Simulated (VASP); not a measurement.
A convergence study with VASP on NbN (rock salt): a few settings are varied, all else stays as given below, so the limit is that of these other settings. The cell's lengths are 1 % over those of the tabulated start and one atom is moved, so it is off equilibrium.

```yaml
crystal:
  lattice:
    - [0.00000, 2.21695, 2.21695]
    - [2.21695, 0.00000, 2.21695]
    - [2.21695, 2.21695, 0.00000]
  atoms:
    - { symbol: Nb, position: [0.00000, 0.00000, 0.00000] }
    - { symbol: N, position: [0.48633, 0.51367, 0.51367] }
```

All values below come from PBE GGA, VASP's PBE PAW potentials (set 64) (plane waves; VASP 6.6.1). The last row used: ADDGRID = .TRUE., 600 eV cut-off, 16×16×16 Γ-centred mesh, first-order Methfessel-Paxton smearing of 0.10 eV, potentials Nb_sv N.

```
setting                                         E (eV/atom)  pressure (GPa)  plane waves
----------------------------------------------  -----------  --------------  -----------
ADDGRID = unset, ENCUT = 300, PREC = Low           -10.2596          -22.22          273
ADDGRID = unset, ENCUT = 300, PREC = Normal        -10.2594          -22.22          273
ADDGRID = .TRUE., ENCUT = 300, PREC = Normal       -10.2594          -22.22          273
ADDGRID = unset, ENCUT = 300, PREC = Accurate      -10.2585          -22.16          273
ADDGRID = .TRUE., ENCUT = 300, PREC = Accurate     -10.2585          -22.16          273
ADDGRID = unset, ENCUT = 400, PREC = Low           -10.2611           -6.03          415
ADDGRID = unset, ENCUT = 400, PREC = Normal        -10.2609           -6.04          415
ADDGRID = .TRUE., ENCUT = 400, PREC = Normal       -10.2609           -6.04          415
ADDGRID = unset, ENCUT = 400, PREC = Accurate      -10.2603           -6.08          415
ADDGRID = .TRUE., ENCUT = 400, PREC = Accurate     -10.2603           -6.08          415
ADDGRID = unset, ENCUT = 500, PREC = Low                ___             ___          568
ADDGRID = unset, ENCUT = 500, PREC = Normal        -10.2599           -2.61          568
ADDGRID = .TRUE., ENCUT = 500, PREC = Normal       -10.2599           -2.61          568
ADDGRID = unset, ENCUT = 500, PREC = Accurate      -10.2599           -2.62          568
ADDGRID = .TRUE., ENCUT = 500, PREC = Accurate     -10.2599           -2.62          568
ADDGRID = unset, ENCUT = 600, PREC = Low           -10.2609             ___          748
ADDGRID = unset, ENCUT = 600, PREC = Normal        -10.2607           -2.69          748
ADDGRID = .TRUE., ENCUT = 600, PREC = Normal       -10.2607           -2.69          748
ADDGRID = unset, ENCUT = 600, PREC = Accurate      -10.2607           -2.69          748
ADDGRID = .TRUE., ENCUT = 600, PREC = Accurate     -10.2607           -2.69          748
```

Problem. Complete the blanks.

Solution. 
- ADDGRID = unset, ENCUT = 600, PREC = Low, pressure (GPa): -2.68
- ADDGRID = unset, ENCUT = 500, PREC = Low, E (eV/atom): -10.2601
- ADDGRID = unset, ENCUT = 500, PREC = Low, pressure (GPa): -2.60

VASP warned of too few bands at ADDGRID = unset, ENCUT = 300, PREC = Low; ADDGRID = unset, ENCUT = 300, PREC = Normal; ADDGRID = .TRUE., ENCUT = 300, PREC = Normal; ADDGRID = unset, ENCUT = 300, PREC = Accurate; ADDGRID = .TRUE., ENCUT = 300, PREC = Accurate; ADDGRID = unset, ENCUT = 400, PREC = Low; ADDGRID = unset, ENCUT = 400, PREC = Normal; ADDGRID = .TRUE., ENCUT = 400, PREC = Normal; ADDGRID = unset, ENCUT = 400, PREC = Accurate; ADDGRID = .TRUE., ENCUT = 400, PREC = Accurate; ADDGRID = unset, ENCUT = 500, PREC = Low; ADDGRID = unset, ENCUT = 500, PREC = Normal; ADDGRID = .TRUE., ENCUT = 500, PREC = Normal; ADDGRID = unset, ENCUT = 500, PREC = Accurate; ADDGRID = .TRUE., ENCUT = 500, PREC = Accurate; ADDGRID = unset, ENCUT = 600, PREC = Low; ADDGRID = unset, ENCUT = 600, PREC = Normal; ADDGRID = .TRUE., ENCUT = 600, PREC = Normal; ADDGRID = unset, ENCUT = 600, PREC = Accurate; ADDGRID = .TRUE., ENCUT = 600, PREC = Accurate.

Left out are rungs that failed or repeat a setting and relaxations that didn't move; long series are thinned to 24 rows.

The compound is NbN in the rock salt structure, the cubic δ form, which competes with hexagonal ones. The cell was not relaxed at this level, it is distorted from the ideal structure. VASP warned that the highest band is occupied, so more bands are needed.
